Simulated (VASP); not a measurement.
Computed with PBEsol GGA, VASP's PBE PAW potentials (set 64) (plane waves; VASP).

Input for VASP

POSCAR:
```
SiC
1
    4.2728000000     0.0000000000     0.0000000000
    0.0000000000     3.0829860000     0.0000000000
    0.0000000000     0.0000000000     3.1076498880
Si C
2 2
Direct
  0.0000000000   0.0000000000   0.0000000000
  0.5000000000   0.5000000000   0.5000000000
  0.2500000000   0.0000000000   0.5000000000
  0.7500000000   0.5000000000   0.0000000000
```

KPOINTS:
```
K-points
0
G
5 7 7
```

### INCAR
```
# general
SYSTEM               =  SiC
PREC                 =  Accurate
ENCUT                =  620
LREAL                =  F   # projection in real space or not
LASPH                =  T

# electronic loop
EDIFF                =  1E-6
NELM                 =  100
ALGO                 =  Normal

# smearing
ISMEAR               =  0   # Gaussian
SIGMA                =  0.05   # width (eV)

# functional
GGA                  =  PS   # PBEsol

# ions
IBRION               =  2
NSW                  =  30   # most ionic steps
ISIF                 =  3   # ions, shape and volume
EDIFFG               =  -0.01   # ionic stop

# output
LWAVE                =  F
LCHARG               =  F

# other
LATTICE_CONSTRAINTS  =  .FALSE. .FALSE. .TRUE.
```

POTCAR, in this order: Si C (PBE.64 set). Program: vasp_std.

Output of the run:

### OUTCAR
```
 ion  position               nearest neighbor table
   1  0.000  0.000  0.000-   4 1.88   4 1.88   3 1.89   3 1.89   2 3.06   2 3.06   2 3.06   2 3.06
                             2 3.06   2 3.06   2 3.06   2 3.06
   2  0.500  0.500  0.500-   3 1.88   3 1.88   4 1.89   4 1.89   1 3.06   1 3.06   1 3.06   1 3.06
                             1 3.06   1 3.06   1 3.06   1 3.06
   3  0.250  0.000  0.500-   2 1.88   2 1.88   1 1.89   1 1.89
   4  0.750  0.500  0.000-   1 1.88   1 1.88   2 1.89   2 1.89
  LATTYP: Found a simple orthorhombic cell.
 ALAT       =     3.0829860000
 B/A-ratio  =     1.0080000000
 C/A-ratio  =     1.3859290960
 Subroutine PRICEL returns following result:
  LATTYP: Found a body centered orthorhombic cell.
 ALAT       =     3.0829860000
 B/A-ratio  =     1.0080000000
 C/A-ratio  =     1.3859290960
 Subroutine GETGRP returns: Found  4 space group operations
The static configuration has the point symmetry C_2v.
The dynamic configuration has the point symmetry C_2v.
 Subroutine INISYM returns: Found  4 space group operations
 Subroutine IBZKPT returns following result:
 Found     48 irreducible k-points:

 Following reciprocal coordinates:
            Coordinates               Weight
  0.000000  0.000000  0.000000      1.000000
  0.200000  0.000000  0.000000      2.000000
  0.400000  0.000000  0.000000      2.000000
  0.000000  0.142857  0.000000      2.000000
  0.200000  0.142857  0.000000      4.000000
  0.400000  0.142857  0.000000      4.000000
  0.000000  0.285714  0.000000      2.000000
  0.200000  0.285714  0.000000      4.000000
  0.400000  0.285714  0.000000      4.000000
  0.000000  0.428571  0.000000      2.000000
  0.200000  0.428571  0.000000      4.000000
  0.400000  0.428571  0.000000      4.000000
  0.000000  0.000000  0.142857      2.000000
  0.200000  0.000000  0.142857      4.000000
  0.400000  0.000000  0.142857      4.000000
...
```

OSZICAR:
```
       N       E                     dE             d eps       ncg     rms          rms(c)
DAV:   1     0.386369293762E+02    0.38637E+02   -0.81030E+03  1152   0.134E+03
DAV:   2    -0.320870083200E+02   -0.70724E+02   -0.64810E+02  1656   0.200E+02
DAV:   3    -0.354293479450E+02   -0.33423E+01   -0.33233E+01  1476   0.428E+01
DAV:   4    -0.354682117774E+02   -0.38864E-01   -0.38835E-01  1428   0.533E+00
DAV:   5    -0.354688692476E+02   -0.65747E-03   -0.65723E-03  1464   0.658E-01    0.125E+01
DAV:   6    -0.319673427351E+02    0.35015E+01   -0.99078E+00  1416   0.201E+01    0.573E+00
DAV:   7    -0.318431517019E+02    0.12419E+00   -0.96718E-01  1524   0.654E+00    0.242E+00
DAV:   8    -0.318154473245E+02    0.27704E-01   -0.59301E-02  1368   0.175E+00    0.507E-01
DAV:   9    -0.318130375339E+02    0.24098E-02   -0.74808E-03  1412   0.618E-01    0.126E-01
DAV:  10    -0.318131350386E+02   -0.97505E-04   -0.48580E-04  1424   0.169E-01    0.560E-02
DAV:  11    -0.318131355222E+02   -0.48360E-06   -0.35563E-05  1440   0.530E-02    0.129E-02
DAV:  12    -0.318131358423E+02   -0.32007E-06   -0.27552E-06  1284   0.119E-02
   1 F= -.31813136E+02 E0= -.31813136E+02  d E =-.318131E+02
       N       E                     dE             d eps       ncg     rms          rms(c)
DAV:   1    -0.318142185301E+02   -0.10830E-02   -0.15904E-01  1376   0.348E+00    0.237E-01
DAV:   2    -0.318134369851E+02    0.78155E-03   -0.51783E-03  1420   0.617E-01    0.129E-01
DAV:   3    -0.318129071642E+02    0.52982E-03   -0.11423E-03  1424   0.294E-01    0.205E-02
DAV:   4    -0.318129120074E+02   -0.48433E-05   -0.15233E-04  1384   0.949E-02    0.137E-02
DAV:   5    -0.318129107942E+02    0.12132E-05   -0.47003E-06  1444   0.164E-02    0.680E-03
DAV:   6    -0.318129108094E+02   -0.15212E-07   -0.80955E-07   840   0.869E-03
   2 F= -.31812911E+02 E0= -.31812911E+02  d E =0.225033E-03
       N       E                     dE             d eps       ncg     rms          rms(c)
DAV:   1    -0.318142606171E+02   -0.13498E-02   -0.44774E-02  1364   0.184E+00    0.125E-01
DAV:   2    -0.318140399500E+02    0.22067E-03   -0.14521E-03  1404   0.326E-01    0.689E-02
DAV:   3    -0.318138881561E+02    0.15179E-03   -0.32533E-04  1420   0.157E-01    0.110E-02
DAV:   4    -0.318138891752E+02   -0.10191E-05   -0.42882E-05  1384   0.505E-02    0.720E-03
DAV:   5    -0.318138883933E+02    0.78189E-06   -0.12647E-06   952   0.899E-03
   3 F= -.31813888E+02 E0= -.31813888E+02  d E =-.752551E-03
       N       E                     dE             d eps       ncg     rms          rms(c)
DAV:   1    -0.318138879378E+02    0.12373E-05   -0.11346E-05  1364   0.294E-02    0.244E-03
DAV:   2    -0.318138879011E+02    0.36778E-07   -0.26661E-07   684   0.470E-03
   4 F= -.31813888E+02 E0= -.31813888E+02  d E =-.752059E-03
       N       E                     dE             d eps       ncg     rms          rms(c)
DAV:   1    -0.318139085068E+02   -0.20569E-04   -0.14712E-03  1272   0.355E-01    0.154E-02
DAV:   2    -0.318139051304E+02    0.33764E-05   -0.15357E-05  1516   0.315E-02    0.851E-03
DAV:   3    -0.318139036864E+02    0.14441E-05   -0.36636E-06  1400   0.142E-02    0.155E-03
DAV:   4    -0.318139036683E+02    0.18057E-07   -0.27745E-07   680   0.422E-03
   5 F= -.31813904E+02 E0= -.31813904E+02  d E =-.157673E-04
```

OUTCAR:
```
------------------------ aborting loop because EDIFF is reached ----------------------------------------
  FORCE on cell =-STRESS in cart. coord.  units (eV):
  Direction    XX          YY          ZZ          XY          YZ          ZX
  --------------------------------------------------------------------------------------
  Total        1.7055173      0.6500682      0.0182715      0.0000000      0.0000000      0.0000000
  in kB       66.9441921     25.5161817      0.7171855      0.0000000      0.0000000      0.0000000
  external PRESSURE =      31.0591864 kB  Pullay stress =       0.0000000 kB
  volume of cell :       40.82
      direct lattice vectors                 reciprocal lattice vectors
     4.272800000  0.000000000  0.000000000     0.234038570  0.000000000  0.000000000
     0.000000000  3.082986000  0.000000000     0.000000000  0.324360863  0.000000000
     0.000000000  0.000000000  3.098629702     0.000000000  0.000000000  0.322723299
  FREE ENERGIE OF THE ION-ELECTRON SYSTEM (eV)
  ---------------------------------------------------
  free  energy   TOTEN  =       -31.8139036683 eV

  energy  without entropy=      -31.8139036683  energy(sigma->0) =      -31.81390367

 reached required accuracy - stopping structural energy minimisation
```
(Selected blocks of OUTCAR.)

File CONTCAR:
```
SiC
   1.00000000000000
     4.2728000000000002    0.0000000000000000    0.0000000000000000
     0.0000000000000000    3.0829860000000000    0.0000000000000000
     0.0000000000000000    0.0000000000000000    3.0986297020354834
  Si              C
     2     2
Direct
     0.0002729916378115    0.0000000000000000    0.0000000000000000
     0.5002729916378117    0.5000000000000000    0.5000000000000000
     0.2497270083621884    0.0000000000000000    0.5000000000000000
     0.7497270083621883    0.5000000000000000    0.0000000000000000
```

**OUTCAR**
```
 val. band max:        8.3127756860   @ k =   0.0000   0.0000   0.0000

 cond. band min:       9.2963543520   @ k =   0.0000   0.0000   0.0000


 Fermi energy:         8.5926015871

 k-point     1 :       0.0000    0.0000    0.0000
  band No.  band energies     occupation
      1      -7.3204      2.00000
      2      -2.0647      2.00000
      3       0.5282      2.00000
      4       4.7678      2.00000
      5       4.8581      2.00000
      6       8.1400      2.00000
      7       8.1892      2.00000
      8       8.3128      2.00000
      9       9.2964      0.00000
     10      12.1968      0.00000
     11      14.5500      0.00000
     12      15.5196      0.00000

 k-point     2 :       0.2000    0.0000    0.0000
  band No.  band energies     occupation
      1      -7.0481      2.00000
      2      -3.2860      2.00000
      3       1.9136      2.00000
      4       4.9909      2.00000
      5       5.0797      2.00000
      6       7.5539      2.00000
      7       7.6356      2.00000
      8       7.6945      2.00000
      9       9.8102      0.00000
     10      12.5347      0.00000
     11      14.6700      0.00000
     12      15.3381      0.00000

 k-point     3 :       0.4000    0.0000    0.0000
  band No.  band energies     occupation
      1      -6.2424      2.00000
      2      -4.9455      2.00000
      3       3.9998      2.00000
      4       5.6350      2.00000
      5       5.7185      2.00000
      6       5.9337      2.00000
      7       6.6036      2.00000
      8       6.6774      2.00000
      9      11.2580      0.00000
     10      13.1177      0.00000
     11      13.5933      0.00000
     12      15.2483      0.00000

 k-point     4 :       0.0000    0.1429    0.0000
  band No.  band energies     occupation
      1      -7.0532      2.00000
      2      -2.0148      2.00000
      3       0.7280      2.00000
      4       3.5981      2.00000
      5       4.9708      2.00000
      6       7.0713      2.00000
...
```

The compound is SiC in the zinc blende structure. The four-atom cell is twice the primitive one and folds an X point of the primitive cell's zone onto Γ, so the gap only looks direct here: it is the indirect one from Γ to X. This cell is a film held at an in-plane strain of -2 % and +0 %. Symmetry was kept, so distortions that lower it aren't found.
